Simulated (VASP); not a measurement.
OSZICAR of a VASP run on SrTe (rock salt):

OSZICAR:
```
       N       E                     dE             d eps       ncg     rms          rms(c)
DAV:   1     0.566032489005E+02    0.56603E+02   -0.60643E+03   384   0.934E+02
DAV:   2    -0.470089171037E+01   -0.61304E+02   -0.57953E+02   472   0.181E+02
DAV:   3    -0.817852208956E+01   -0.34776E+01   -0.34544E+01   564   0.383E+01
DAV:   4    -0.834992005170E+01   -0.17140E+00   -0.17118E+00   572   0.745E+00
DAV:   5    -0.835144968100E+01   -0.15296E-02   -0.15295E-02   508   0.848E-01    0.153E+01
DAV:   6    -0.825532506691E+01    0.96125E-01   -0.18874E-01   472   0.252E+00    0.923E+00
DAV:   7    -0.825963892389E+01   -0.43139E-02   -0.21601E-01   520   0.305E+00    0.910E-01
DAV:   8    -0.825897384086E+01    0.66508E-03   -0.26632E-02   464   0.806E-01    0.282E-01
DAV:   9    -0.825923668422E+01   -0.26284E-03   -0.91915E-04   500   0.245E-01    0.880E-02
DAV:  10    -0.825942606258E+01   -0.18938E-03   -0.15484E-04   460   0.867E-02    0.208E-02
DAV:  11    -0.825945120725E+01   -0.25145E-04   -0.29354E-05   496   0.370E-02    0.261E-02
DAV:  12    -0.825945167098E+01   -0.46373E-06   -0.19418E-06   512   0.790E-03
   1 F= -.82594517E+01 E0= -.82594517E+01  d E =-.475338E-16
```

Question: Which electronic solver shows in the log?

Answer: It is blocked Davidson (ALGO = Normal, or the opening steps of other solvers). The INCAR had ALGO = Normal.

Question: Can the final energy be trusted as converged?

Answer: The run converged. It stopped with EDIFF = 1E-6, NELM = 100 (PBE GGA, plane waves, VASP's PBE PAW potentials (set 64)).

The compound is SrTe in the rock salt structure. The cell was not relaxed at this level. The run is one of a series of settings (LASPH = .FALSE. against the base run), some of them coarse on purpose.
